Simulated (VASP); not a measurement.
An input for the unnamed code (written as the equivalent of a VASP run, and not itself run):

Unnamed-code input:
```yaml
crystal:
  lattice:
    - [-0.0081724, 3.2689568, 3.2689568]
    - [3.2607844, 0.0000000, 3.2607844]
    - [3.2689568, 3.2689568, -0.0081724]
  atoms:
    - { symbol: Sn, position: [0.0000000, 0.0000000, 0.0000000] }
    - { symbol: Sn, position: [0.2500000, 0.2500000, 0.2500000] }
kpoints:
  mp_grid: { grid: [10, 10, 10] }
hamiltonian:
  xc: pbesol
  pseudopotentials: { kind: paw }
scf:
  occupations: { method: methfessel_paxton, width: 0.1 }
  max_iter: 100
output: { forces: true, stress: true, eigenvalues: true }
```

Translate this input to VASP (INCAR, KPOINTS, POSCAR, choice of POTCAR).

This is not unique; one that fits is 
### KPOINTS
```
Automatic mesh
0
Gamma
10 10 10
0 0 0
```

File POSCAR:
```
Sn
1
   -0.0081723921     3.2689568387     3.2689568387
    3.2607844466     0.0000000000     3.2607844466
    3.2689568387     3.2689568387    -0.0081723921
Sn
2
Direct
  0.0000000000   0.0000000000   0.0000000000
  0.2500000000   0.2500000000   0.2500000000
```

INCAR:
```
! general
SYSTEM =Sn
PREC   =Accurate
ENCUT  =480
LREAL  =.FALSE.
LASPH  =.TRUE.

! electronic loop
EDIFF  =1E-7
NELM   =100
ALGO   =Normal
LMAXMIX=4

! smearing
ISMEAR =1
SIGMA  =0.1

! functional
GGA    =PS

! ions
ISIF   =2

! output
LWAVE  =.FALSE.
LCHARG =.FALSE.
```

POTCAR, in this order: Sn_d (PBE.64 set). Program: vasp_std.

What does not carry over: each code has its own PAW files, so the cut-off isn't converted (ENCUT is set for VASP's; basis.ecutwfc is left out, and the unnamed code then takes the one that its files recommend); the unnamed code stops its SCF on the density residual and VASP on the energy change (EDIFF).

The compound is Sn in the diamond structure, grey tin, stable below 13 °C. This cell was strained or had an atom moved on purpose.
